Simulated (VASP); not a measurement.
Computed with PW91 GGA, VASP's PBE PAW potentials (set 64) (plane waves; VASP 6.6.1).

A VASP calculation is set up with these files.

File KPOINTS:
```
Automatic mesh
0
Gamma
10 10 10
0 0 0
```

INCAR:
```
ALGO = Normal
EDIFF = 1E-7
ENCUT = 520
GGA = 91
ISIF = 2
ISMEAR = 1
LASPH = .TRUE.
LCHARG = .FALSE.
LMAXMIX = 4
LREAL = .FALSE.
LWAVE = .FALSE.
NELM = 100
PREC = Accurate
SIGMA = 0.1
SYSTEM = InSb
```

POSCAR:
```
InSb
1
    0.0000000000     3.3477279073     3.3477279073
    3.3477279073     0.0000000000     3.3477279073
    3.3477279073     3.3477279073     0.0000000000
In Sb
1 1
Direct
  0.0000000000   0.0000000000   0.0000000000
  0.2500000000   0.2500000000   0.2500000000
```

POTCAR, in this order: In_d Sb (PBE.64 set). Program: vasp_std.

Unless said otherwise, spin-orbit coupling is left out, though it shifts the bands of the heavy elements here.

Q: Estimate the energy per atom (σ→0), pressure, band gap (on the k-mesh).

A: 
```json
{
  "energy per atom (σ→0)": "-3503 meV/atom",
  "band gap (on the k-mesh)": "none (metal, semimetal or under 0.01 eV)",
  "pressure": "-1.02 GPa"
}
```

### OSZICAR
```
...
DAV:   8    -0.700606517979E+01   -0.64746E-03   -0.72033E-03  1613   0.111E+00    0.229E-01
DAV:   9    -0.700669672874E+01   -0.63155E-03   -0.90858E-04  1362   0.305E-01    0.682E-02
DAV:  10    -0.700673816105E+01   -0.41432E-04   -0.43897E-05  1607   0.548E-02    0.303E-02
DAV:  11    -0.700678366335E+01   -0.45502E-04   -0.86859E-05  1297   0.707E-02    0.231E-02
DAV:  12    -0.700678421991E+01   -0.55657E-06   -0.11525E-06  1397   0.985E-03    0.920E-03
DAV:  13    -0.700678501459E+01   -0.79468E-06   -0.18749E-06  1327   0.131E-02    0.390E-03
DAV:  14    -0.700678495337E+01    0.61222E-07   -0.48064E-08  1126   0.198E-03
   1 F= -.70067850E+01 E0= -.70068669E+01  d E =0.245712E-03
```

The compound is InSb in the zinc blende structure. This cell is one point of a volume scan, at 1.03 of the reference volume.
